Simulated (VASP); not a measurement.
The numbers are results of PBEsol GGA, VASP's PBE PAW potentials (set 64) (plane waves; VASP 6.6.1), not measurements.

A VASP calculation is set up with these files.

KPOINTS:
```
Automatic mesh
0
Gamma
 7 7 4
```

INCAR:
```
ALGO = Normal
CSHIFT = 0.1
EDIFF = 1E-7
ENCUT = 520
GGA = PS
ISMEAR = 0
LASPH = T
LCHARG = F
LMAXMIX = 4
LOPTICS = T
LREAL = F
LWAVE = F
NBANDS = 84
NEDOS = 1001
NELM = 100
PREC = Accurate
SIGMA = 0.01
SYSTEM = SrBrF
```

File POSCAR:
```
SrBrF
1
    4.1845334155     0.0000000000     0.0000000000
    0.0000000000     4.1845334155     0.0000000000
    0.0000000000     0.0000000000     7.3035948222
Sr Br F
2 2 2
Direct
  0.0000000000   0.5000000000   0.8139419722
  0.5000000000   0.0000000000   0.1860580278
  0.5000000000   0.0000000000   0.6463882574
  0.0000000000   0.5000000000   0.3536117426
  0.5000000000   0.5000000000   0.0000000000
  0.0000000000   0.0000000000   0.0000000000
```

POTCAR, in this order: Sr_sv Br F (PBE.64 set). Program: vasp_std.

The run wrote:

File OSZICAR:
```
       N       E                     dE             d eps       ncg     rms          rms(c)
DAV:   1     0.283310870165E+03    0.28331E+03   -0.19193E+04  5040   0.524E+02
DAV:   2    -0.141625982437E+02   -0.29747E+03   -0.28231E+03  5956   0.165E+02
DAV:   3    -0.309535240559E+02   -0.16791E+02   -0.16391E+02  7224   0.310E+01
DAV:   4    -0.314913572341E+02   -0.53783E+00   -0.53545E+00  6680   0.442E+00
DAV:   5    -0.314990668141E+02   -0.77096E-02   -0.77088E-02  6224   0.486E-01    0.227E+01
DAV:   6    -0.299410755030E+02    0.15580E+01   -0.18222E+00  5560   0.498E+00    0.163E+01
DAV:   7    -0.298742359068E+02    0.66840E-01   -0.22282E-01  6168   0.136E+00    0.583E+00
DAV:   8    -0.298633135776E+02    0.10922E-01   -0.25685E-02  6480   0.635E-01    0.500E-01
DAV:   9    -0.298645358700E+02   -0.12223E-02   -0.52853E-03  6464   0.207E-01    0.267E-01
DAV:  10    -0.298648744691E+02   -0.33860E-03   -0.42961E-04  5840   0.628E-02    0.551E-02
DAV:  11    -0.298649193633E+02   -0.44894E-04   -0.84599E-05  5992   0.301E-02    0.296E-02
DAV:  12    -0.298649294324E+02   -0.10069E-04   -0.13543E-05  6136   0.887E-03    0.945E-03
DAV:  13    -0.298649302095E+02   -0.77713E-06   -0.85808E-07  6664   0.253E-03    0.400E-03
DAV:  14    -0.298649301969E+02    0.12600E-07   -0.15848E-07  6056   0.108E-03
   1 F= -.29864930E+02 E0= -.29864930E+02  d E =-.593063E-31
 imaginary and real dielectric function
```

File OUTCAR:
```
------------------------ aborting loop because EDIFF is reached ----------------------------------------
  FORCE on cell =-STRESS in cart. coord.  units (eV):
  Direction    XX          YY          ZZ          XY          YZ          ZX
  --------------------------------------------------------------------------------------
  Total       -0.0392488     -0.0392488     -0.0608910      0.0000000      0.0000000     -0.0000000
  in kB       -0.4917066     -0.4917066     -0.7628389      0.0000000      0.0000000     -0.0000000
  external PRESSURE =      -0.5820840 kB  Pullay stress =       0.0000000 kB
  volume of cell :      127.89
      direct lattice vectors                 reciprocal lattice vectors
     4.184533415  0.000000000  0.000000000     0.238975269  0.000000000  0.000000000
     0.000000000  4.184533415  0.000000000     0.000000000  0.238975269  0.000000000
     0.000000000  0.000000000  7.303594822     0.000000000  0.000000000  0.136918877
 POSITION                                       TOTAL-FORCE (eV/Angst)
 -----------------------------------------------------------------------------------
      0.00000      2.09227      5.94470         0.000000      0.000000     -0.011220
      2.09227      0.00000      1.35889        -0.000000     -0.000000      0.011220
      2.09227      0.00000      4.72096         0.000000     -0.000000     -0.006481
      0.00000      2.09227      2.58264        -0.000000     -0.000000      0.006481
      2.09227      2.09227      0.00000         0.000000      0.000000      0.000000
      0.00000      0.00000      0.00000         0.000000     -0.000000      0.000000
 -----------------------------------------------------------------------------------
    total drift:                                0.000000     -0.000000     -0.000000
  FREE ENERGIE OF THE ION-ELECTRON SYSTEM (eV)
  ---------------------------------------------------
  free  energy   TOTEN  =       -29.8649301969 eV

  energy  without entropy=      -29.8649301969  energy(sigma->0) =      -29.86493020

 plasma frequency squared (from intraband transitions) (eV^2)
  --------------------------------------------------------------------------------------
       0.000       0.000      -0.000
       0.000       0.000       0.000
      -0.000       0.000       0.000

 plasma frequency squared (from interband transitions, int dw w eps(2)(w)) (eV^2)
  --------------------------------------------------------------------------------------
     394.288       0.000       0.000       0.000      -0.000       0.000
       0.000      -0.000     394.288       0.000       0.000       0.000
      -0.000      -0.000       0.000      -0.000     394.749       0.000
```
(Selected blocks of OUTCAR.)

The structure comes from a computed database's SrBrF entry (P4/nmm); how it stands against other phases isn't given here. It was relaxed first.
